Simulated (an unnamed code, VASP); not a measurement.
# Cross-check of Ru (twin(10-12) boundary in hcp Ru) between VASP and the unnamed code, part 2 of 2

Wanted: the spread between two codes on one cell, functional and k mesh. Of the first pair: The structure shown is the start of the unnamed-code relaxation below; VASP solves that cell, so the two are compared at the walk's first step.

VASP 6.6.1 and the unnamed code.

So far: The starting structure; the unnamed code: relaxation, PBE.

### Step 3. VASP: single point, PBE, start cell, pair 1

Level of this step: PBE; plane waves and PAW (Ru_pv) (VASP).

The same cell, functional, mesh and smearing now go to VASP, with its own data sets.

Lines of VASP's logs that name or quote its potential files are left out.

INCAR

```
SYSTEM = Ru
PREC = Accurate
ENCUT = 400
EDIFF = 1E-06
NELM = 120
ISMEAR = -1
SIGMA = 0.1
LREAL = .FALSE.
ALGO = Normal
GGA = PE
NBANDS = 204
LASPH = .TRUE.
LORBIT = 11
LWAVE = .FALSE.
LCHARG = .FALSE.
ISIF = 2
GGA_COMPAT = .FALSE.
KPAR = 4
```

POSCAR

```
Ru
1.0
    6.3481279548      0.0000000000      0.0000000000
    0.0000000000      2.7058000000      0.0000000000
    0.0000000000      0.0000000000     30.7438509922
Ru
25
Direct
    0.1125777560      0.4166667899      0.1626341476
    0.4309007347      0.9166667899      0.1969083835
    0.8400623047      0.9166667899      0.2140455014
    0.1583851188      0.4166667899      0.2483197047
    0.5675466887      0.4166667899      0.2654568226
    0.8858696674      0.9166667899      0.2997310585
    0.2950310727      0.9166667899      0.3168681764
    0.6133540514      0.4166667899      0.3511423797
    0.0225156142      0.4166667899      0.3682794977
    0.3408385930      0.9166667899      0.4025537335
    0.7500000053      0.9166667899      0.4196908515
    0.0683229770      0.4166667899      0.4539650548
    0.7500000053      0.9166667899      0.4963709980
    0.3408385930      0.9166667899      0.5135081159
    0.0225156142      0.4166667899      0.5477823193
    0.6133540514      0.4166667899      0.5649194372
    0.2950310727      0.9166667899      0.5991936731
    0.8858696674      0.9166667899      0.6163307910
    0.5675466887      0.4166667899      0.6506049943
    0.1583851188      0.4166667899      0.6677421122
    0.8400623047      0.9166667899      0.7020163481
    0.4309007347      0.9166667899      0.7191534660
    0.1125777560      0.4166667899      0.7534276694
    0.7034163507      0.4166667899      0.7705647873
    0.3850933720      0.9166667899      0.8048390231
```

KPOINTS

```
Automatic mesh
0
Gamma
4 9 1
0 0 0
```

The projector-augmented-wave data sets are Ru_pv (PBE family, release 64).

Started as:

```
> mpirun -np 4 vasp_std
```

Numbers of over 12 decimals in the logs are rounded to 6 here.

Log:

```text
[banner, memory and clock lines left out]
running    4 mpi-ranks, on    1 nodes
 distrk:  each k-point on    1 cores,    4 groups
 distr:  one band on    1 cores,    1 groups

 POSCAR found type information on POSCAR Ru
 POSCAR found :  1 types and      25 ions
|                                                                             |
|               ----> ADVICE to this user running VASP <----                  |
|                                                                             |
|     You have a (more or less) 'large supercell' and for larger cells it     |
|     might be more efficient to use real-space projection operators.         |
|     Therefore, try LREAL= Auto in the INCAR file.                           |
|     Mind: For very accurate calculation, you might also keep the            |
|     reciprocal projection scheme (i.e. LREAL=.FALSE.).                      |
|                                                                             |

 LDA part: xc-table for (Slater+PW92), standard interpolation
 POSCAR, INCAR and KPOINTS ok, starting setup
 FFT: planning ... GRIDC
 FFT: planning ... GRID_SOFT
 FFT: planning ... GRID
 WAVECAR not read
 entering main loop
       N       E                     dE             d eps       ncg     rms          rms(c)
DAV:   1     0.390054297240E+04    0.39005E+04   -0.19450E+05  7136   0.149E+03
DAV:   2    -0.516789777872E+02   -0.39522E+04   -0.38339E+04  6412   0.506E+02
DAV:   3    -0.226650760155E+03   -0.17497E+03   -0.16568E+03  8680   0.955E+01
DAV:   4    -0.238587093770E+03   -0.11936E+02   -0.11504E+02  7976   0.175E+01
DAV:   5    -0.239144190979E+03   -0.55710E+00   -0.54520E+00  8192   0.346E+00    0.579E+01
DAV:   6    -0.292668797255E+03   -0.53525E+02   -0.17086E+02  8272   0.575E+01    0.678E+01
DAV:   7    -0.378800950303E+03   -0.86132E+02   -0.98606E+02  9256   0.835E+01    0.104E+02
DAV:   8    -0.261861013423E+03    0.11694E+03   -0.21583E+02  8456   0.302E+01    0.549E+01
DAV:   9    -0.724573457575E+03   -0.46271E+03   -0.27727E+03  9728   0.114E+02    0.153E+03
DAV:  10    -0.782920559995E+03   -0.58347E+02   -0.58289E+02  7648   0.396E+01    0.203E+03
DAV:  11    -0.775254337160E+03    0.76662E+01   -0.35852E+01  8240   0.740E+00    0.215E+03
DAV:  12    -0.733674399628E+03    0.41580E+02   -0.73540E+00  8872   0.330E+00    0.202E+03
DAV:  13    -0.728991100559E+03    0.46833E+01   -0.46849E-01  8040   0.848E-01    0.201E+03
DAV:  14    -0.709808279608E+03    0.19183E+02   -0.11245E+00  7688   0.141E+00    0.190E+03
[...]
DAV:  79    -0.222167682492E+03   -0.18100E-04   -0.11358E-05  6464   0.143E-02    0.718E-03
DAV:  80    -0.222167697184E+03   -0.14692E-04   -0.30479E-06  4632   0.640E-03    0.249E-03
DAV:  81    -0.222167708518E+03   -0.11334E-04   -0.14423E-06  4320   0.317E-03    0.214E-03
DAV:  82    -0.222167713689E+03   -0.51709E-05   -0.55641E-07  3912   0.259E-03    0.189E-03
DAV:  83    -0.222167719558E+03   -0.58689E-05   -0.74851E-07  4136   0.210E-03    0.716E-04
DAV:  84    -0.222167725861E+03   -0.63032E-05   -0.11912E-06  4192   0.121E-03    0.657E-04
DAV:  85    -0.222167726931E+03   -0.10707E-05   -0.17318E-07  3704   0.805E-04    0.359E-04
DAV:  86    -0.222167727223E+03   -0.29139E-06   -0.64729E-08  3472   0.474E-04
   1 F= -.22216773E+03 E0= -.22172992E+03  d E =-.875611E+00
```

Parts of OUTCAR (step 3):

```text
ion  position               nearest neighbor table
   1  0.113  0.417  0.163-   4 2.65   2 2.65   2 2.65   3 2.71   3 2.71
   2  0.431  0.917  0.197-   5 2.65   5 2.65   1 2.65   1 2.65   3 2.65   4 2.71   4 2.71
   3  0.840  0.917  0.214-   4 2.65   4 2.65   6 2.65   2 2.65   1 2.71   1 2.71   5 2.71   5 2.71

  LATTYP: Found a simple orthorhombic cell.
 ALAT       =     2.7058000000
 B/A-ratio  =     2.3461186913
 C/A-ratio  =    11.3622037816

 Subroutine GETGRP returns: Found  2 space group operations
 (whereof  1 operations were pure point group operations)

The static configuration has the point symmetry C_1 .
 The point group associated with its full space group is C_1h.

 Found     15 irreducible k-points:

   k-points           NKPTS =     15   k-points in BZ     NKDIM =     15   number of bands    NBANDS=    204

   dimension x,y,z NGX =    42 NGY =   18 NGZ =  210
   dimension x,y,z NGXF=    84 NGYF=   36 NGZF=  420

   ENCUT  =  400.0 eV  29.40 Ry    5.42 a.u.  10.35  4.41 50.14*2*pi/ulx,y,z

   NELECT =     350.0000    total number of electrons

 k-points in reciprocal lattice and weights: Automatic mesh
   0.00000000  0.00000000  0.00000000       0.028
   0.25000000  0.00000000  0.00000000       0.056
   0.50000000  0.00000000  0.00000000       0.028
   0.00000000  0.11111111  0.00000000       0.056
   0.25000000  0.11111111  0.00000000       0.111
   0.50000000  0.11111111  0.00000000       0.056
   0.00000000  0.22222222  0.00000000       0.056
   0.25000000  0.22222222  0.00000000       0.111
   0.50000000  0.22222222  0.00000000       0.056
[...]
0.25000000  0.44444444  0.00000000       0.111
   0.50000000  0.44444444  0.00000000       0.056

 average (electrostatic) potential at core
       1 -72.8854       2 -73.1515       3 -73.2610       4 -73.5364       5 -73.4078
       6 -73.5013       7 -73.4668       8 -73.3806       9 -73.4619      10 -73.2621
      11 -73.3718      12 -73.2567      13 -73.2863      14 -73.2259      15 -73.4236
      16 -73.4000      17 -73.4692      18 -73.4660      19 -73.4427      20 -73.4954
      21 -73.4117      22 -73.5291      23 -73.2687      24 -73.1580      25 -72.8803

 E-fermi :   6.6497

 k-point     1 :       0.0000    0.0000    0.0000
  band No.  band energies     occupation
    ...
    176       6.5552      1.44034
    177       6.5830      1.32194
    178       6.6387      1.05490
    179       6.6772      0.86331
    180       6.7374      0.58779
    181       6.8613      0.21520
    182       6.9026      0.14771
    183       6.9663      0.08095
    184       7.0221      0.04717
    185       7.0997      0.02199
    ...

 k-point     2 :       0.2500    0.0000    0.0000
  band No.  band energies     occupation
    ...
    176       6.4424      1.77652
    177       6.4547      1.75101
    178       6.5345      1.51973
    179       6.5352      1.51747
    180       6.7252      0.63974
    181       6.7834      0.41609
    182       6.7858      0.40817
    183       6.8456      0.24722
    184       6.9379      0.10611
    185       6.9622      0.08419
    ...

 k-point     3 :       0.5000    0.0000    0.0000
  band No.  band energies     occupation
    ...
    179       6.5591      1.42433
    180       6.6749      0.87467
    181       6.6851      0.82482
    182       6.7111      0.70262
    183       6.7333      0.60481
    184       6.8169      0.31652
    185       6.8352      0.27063
    186       6.8868      0.17085
    187       7.0005      0.05818
    188       7.0028      0.05689
    ...

  Total      -11.3714823     -6.5165910     -8.9532900      0.0000000      0.0000000     -0.4538396
  in kB      -34.5007100    -19.7711264    -27.1639926      0.0000000      0.0000000     -1.3769346
  external PRESSURE =     -27.1452763 kB  Pullay stress =       0.0000000 kB

  energy-cutoff  :      400.00
  volume of cell :      528.08
      direct lattice vectors                 reciprocal lattice vectors
     6.348127955  0.000000000  0.000000000     0.157526755  0.000000000  0.000000000
     0.000000000  2.705800000  0.000000000     0.000000000  0.369576465  0.000000000
     0.000000000  0.000000000 30.743850992     0.000000000  0.000000000  0.032526830

 POSITION                                       TOTAL-FORCE (eV/Angst)
 -----------------------------------------------------------------------------------
      0.71466      1.12742      5.00000         0.101480      0.000000      1.528892
      2.73541      2.48032      6.05372        -0.498047      0.000000      0.020853
      5.33282      2.48032      6.58058         0.353595      0.000000     -0.512537
      1.00545      1.12742      7.63430         0.199315      0.000000     -1.138508
      3.60286      1.12742      8.16116         0.044117      0.000000     -0.274063
      5.62361      2.48032      9.21489        -0.106213      0.000000     -0.212645
      1.87290      2.48032      9.74175         0.036639      0.000000      0.168624
      3.89365      1.12742     10.79547         0.025543      0.000000      0.223349
      0.14293      1.12742     11.32233        -0.064347      0.000000      0.326232
      2.16369      2.48032     12.37605        -0.277109      0.000000      0.671051
      4.76110      2.48032     12.90291        -0.228225      0.000000     -1.314456
      0.43372      1.12742     13.95663         0.845987      0.000000      0.904378
      4.76110      2.48032     15.26036        -0.002901      0.000000      1.336795
      2.16369      2.48032     15.78722        -0.242471      0.000000     -0.798074
      0.14293      1.12742     16.84094        -0.252471      0.000000     -0.840187
      3.89365      1.12742     17.36780        -0.120886      0.000000     -0.338148
      1.87290      2.48032     18.42152         0.019433      0.000000     -0.133322
      5.62361      2.48032     18.94838         0.092179      0.000000     -0.053068
      3.60286      1.12742     20.00210         0.058630      0.000000     -0.122149
      1.00545      1.12742     20.52896        -0.104593      0.000000      0.085211
      5.33282      2.48032     21.58269         0.019890      0.000000      0.339238
      2.73541      2.48032     22.10955         0.056090      0.000000      1.269367
      0.71466      1.12742     23.16327         0.413326      0.000000      0.504758
      4.46538      1.12742     23.69013        -0.441941      0.000000     -0.108820
      2.44462      2.48032     24.74385         0.072979      0.000000     -1.532769
 -----------------------------------------------------------------------------------
    total drift:                               -0.000368     -0.000000     -0.000365

  FREE ENERGIE OF THE ION-ELECTRON SYSTEM (eV)
  ---------------------------------------------------
  free  energy   TOTEN  =      -222.1677272229 eV

  energy  without entropy=     -221.2921157588  energy(sigma->0) =     -221.72992149

 total charge
# of ion       s       p       d       tot
------------------------------------------
    1        0.371   6.142   5.978  12.492
    2        0.382   6.225   5.933  12.540
    3        0.389   6.254   5.918  12.562
    4        0.401   6.309   5.937  12.646
    5        0.407   6.309   5.954  12.670
    6        0.405   6.314   5.942  12.662
    7        0.404   6.314   5.949  12.667
    8        0.408   6.311   5.961  12.679
    9        0.402   6.313   5.946  12.661
   10        0.386   6.257   5.923  12.566
   11        0.413   6.290   5.983  12.685
   12        0.387   6.267   5.918  12.571
   13        0.405   6.273   5.979  12.657
   14        0.377   6.241   5.910  12.527
   15        0.397   6.300   5.932  12.628
   16        0.408   6.312   5.955  12.674
   17        0.405   6.314   5.946  12.665
   18        0.407   6.314   5.947  12.667
   19        0.406   6.313   5.955  12.673
   20        0.404   6.315   5.945  12.664
   21        0.407   6.309   5.953  12.669
   22        0.400   6.308   5.938  12.647
   23        0.389   6.255   5.917  12.560
   24        0.382   6.225   5.932  12.539
   25        0.372   6.142   5.979  12.493
--------------------------------------------------
tot          9.912 156.926 148.627 315.465

[... 3 further parts left out ...]
```

### Step 4. Side by side

Known differences besides the potentials themselves: the data sets hold 400 valence electrons in the unnamed code (on its PAW soft_1 files) and 350 in VASP; the cutoff is 420 eV in the unnamed code and 400 eV in VASP. Total energies have different zeros and are not compared.

Forces on 7 of the 25 atoms, those with the largest forces and the largest differences (eV/Å; atoms numbered as in POSCAR):

```csv
atom,"unnamed code x, y, z","VASP x, y, z"
Ru1,"0.102, 0.000, 1.536","0.101, 0.000, 1.529"
Ru4,"0.199, 0.000, -1.136","0.199, 0.000, -1.139"
Ru11,"-0.223, 0.000, -1.279","-0.228, 0.000, -1.314"
Ru12,"0.843, 0.000, 0.901","0.846, 0.000, 0.904"
Ru13,"-0.001, 0.000, 1.302","-0.003, 0.000, 1.337"
Ru22,"0.055, 0.000, 1.268","0.056, 0.000, 1.269"
Ru25,"0.074, 0.000, -1.540","0.073, 0.000, -1.533"
```

The forces differ by 6.1 meV/Å r.m.s., which is 1.3 % of the r.m.s. force of 0.471 eV/Å (both taken over all components).

### Step 5. The unnamed code: relaxation, PBE

This run makes the geometry at which the two programs are then compared.

The structure compared here is the end of the unnamed-code relaxation.

This is the run of step 2 again, met here at its other cell.

### Step 6. VASP: single point, PBE, relaxed atoms in a fixed cell, pair 2

The same cell, functional, mesh and smearing now go to VASP, with its own data sets.

INCAR is that of step 3.

POSCAR

```
Ru
1.0
    6.3481279548      0.0000000000      0.0000000000
    0.0000000000      2.7058000000      0.0000000000
    0.0000000000      0.0000000000     30.7438509922
Ru
25
Direct
    0.1125777860      0.4166666667      0.1626341476
    0.4309007479      0.9166666667      0.1969083729
    0.8400622288      0.9166666667      0.2140454855
    0.1583851907      0.4166666667      0.2483197108
    0.5663158686      0.4166666667      0.2650050997
    0.8804932457      0.9166666667      0.2994554333
    0.2907740129      0.9166666667      0.3174989456
    0.6089132278      0.4166666667      0.3507289043
    0.0201836511      0.4166666667      0.3699878625
    0.3343529800      0.9166666667      0.4070112445
    0.7426735543      0.9166666667      0.4166305721
    0.0774161358      0.4166666667      0.4560713629
    0.7397409871      0.9166666667      0.4955645622
    0.3315822523      0.9166666667      0.5059627221
    0.0163994521      0.4166666667      0.5421113875
    0.6050186260      0.4166666667      0.5616824152
    0.2870016313      0.9166666667      0.5953519109
    0.8791422051      0.9166666667      0.6122562322
    0.5618713513      0.4166666667      0.6469521945
    0.1517858377      0.4166666667      0.6640666071
    0.8348686380      0.9166666667      0.6985160613
    0.4241088074      0.9166666667      0.7170526414
    0.1101009139      0.4166666667      0.7509176849
    0.6941594511      0.4166666667      0.7662720998
    0.3782476149      0.9166666667      0.7978201510
```

KPOINTS is that of step 3.

Started as:

```
> mpirun -np 4 vasp_std
```

Log:

```text
[banner, memory and clock lines left out]
running    4 mpi-ranks, on    1 nodes
[...]
[... a notice as in an earlier step ...]

 LDA part: xc-table for (Slater+PW92), standard interpolation
 POSCAR, INCAR and KPOINTS ok, starting setup
[...]
entering main loop
       N       E                     dE             d eps       ncg     rms          rms(c)
DAV:   1     0.391013943950E+04    0.39101E+04   -0.19464E+05  7144   0.149E+03
DAV:   2    -0.519060641579E+02   -0.39620E+04   -0.38432E+04  6388   0.507E+02
DAV:   3    -0.227059422552E+03   -0.17515E+03   -0.16591E+03  8772   0.956E+01
DAV:   4    -0.239036207874E+03   -0.11977E+02   -0.11551E+02  8000   0.175E+01
[...]
DAV:  50    -0.222711497800E+03   -0.25684E-05   -0.39662E-07  3600   0.219E-03    0.637E-03
DAV:  51    -0.222711499240E+03   -0.14400E-05   -0.26461E-07  3472   0.183E-03    0.358E-03
DAV:  52    -0.222711500011E+03   -0.77127E-06   -0.11375E-07  3396   0.718E-04
   1 F= -.22271150E+03 E0= -.22229122E+03  d E =-.840569E+00
```

Parts of OUTCAR (step 6):

```text
  Total       -9.4384540     -3.7357180     -5.3558863      0.0000000      0.0000000      0.2448858
  in kB      -28.6359644    -11.3340476    -16.2495861      0.0000000      0.0000000      0.7429757
  external PRESSURE =     -18.7398660 kB  Pullay stress =       0.0000000 kB

 POSITION                                       TOTAL-FORCE (eV/Angst)
 -----------------------------------------------------------------------------------
      0.71466      1.12742      5.00000         0.095626      0.000000      1.473417
      2.73541      2.48032      6.05372        -0.560907      0.000000     -0.063353
      5.33282      2.48032      6.58058         0.357726      0.000000     -0.478515
      1.00545      1.12742      7.63430         0.109916      0.000000     -0.948978
      3.59505      1.12742      8.14728        -0.000823      0.000000      0.009346
      5.58948      2.48032      9.20641         0.006370      0.000000     -0.001563
      1.84587      2.48032      9.76114        -0.004485      0.000000     -0.002768
      3.86546      1.12742     10.78276         0.002157      0.000000     -0.003452
      0.12813      1.12742     11.37485        -0.000400      0.000000     -0.005107
      2.12252      2.48032     12.51309        -0.003913      0.000000      0.002378
      4.71459      2.48032     12.80883         0.006897      0.000000     -0.002973
      0.49145      1.12742     14.02139        -0.008178      0.000000     -0.004355
      4.69597      2.48032     15.23556         0.001926      0.000000      0.004462
      2.10493      2.48032     15.55524        -0.002960      0.000000     -0.002018
[...]
-----------------------------------------------------------------------------------
    total drift:                                0.000494     -0.000000      0.000351

  FREE ENERGIE OF THE ION-ELECTRON SYSTEM (eV)
  ---------------------------------------------------
  free  energy   TOTEN  =      -222.7115000112 eV

  energy  without entropy=     -221.8709306189  energy(sigma->0) =     -222.29121532

[... 2 parts as in an earlier step ...]

[... 1 further part left out ...]
[key lines of the parts left out:]
E-fermi :   6.6540
```

### Step 7. Comparison

What differs besides the data sets and the points named for the pairs above, as far as they apply: the data sets hold 400 valence electrons in the unnamed code (on its PAW soft_1 files) and 350 in VASP. Total energies have different zeros and are not compared.

Forces on 7 of the 25 atoms, those with the largest forces and the largest differences (eV/Å; atoms numbered as in POSCAR):

```csv
atom,"unnamed code x, y, z","VASP x, y, z"
Ru1,"0.097, 0.000, 1.480","0.096, 0.000, 1.473"
Ru2,"-0.563, 0.000, -0.057","-0.561, 0.000, -0.063"
Ru3,"0.359, 0.000, -0.473","0.358, 0.000, -0.479"
Ru4,"0.110, 0.000, -0.947","0.110, 0.000, -0.949"
Ru22,"0.005, 0.000, 0.001","0.007, 0.000, -0.011"
Ru23,"-0.002, 0.000, -0.005","-0.012, 0.000, -0.004"
Ru25,"0.000, 0.000, -0.001","-0.003, 0.000, 0.021"
```

The forces differ by 4.1 meV/Å r.m.s., which is 1.8 % of the r.m.s. force of 0.224 eV/Å (both taken over all components).

### Step 8. Summary of results

```json
{"r.m.s. force difference (single point, PBE, start cell, pair 1)": "1.3 % of the r.m.s. force", "r.m.s. force difference (single point, PBE, relaxed atoms in a fixed cell, pair 2)": "1.8 % of the r.m.s. force"}
```

The r.m.s. force difference is 1.8 % of the r.m.s. force (single point, PBE, relaxed atoms in a fixed cell, pair 2), within the 3 % picked in this series as the mark of a large difference. The data sets hold unlike numbers of valence electrons (400 in the unnamed code and 350 in VASP), so part of the differences may come from the potentials. How closely two codes agree says nothing of how well the functional describes the real material.

[Lines on the potential files, build, host, timing and source positions are cut from VASP's logs without a mark.]

[Logs are printed without paths, hosts, clocks, repeated set-up lines and the standing remarks that a program may print on its own settings, such as how far it seeks lower states.]

[Hosts, paths, dates, database ids (printed as entryN), source tags and the programs' standing remarks are cut or masked in the printed files.]

[VASP runs that did not converge can be left out without a line of their own.]
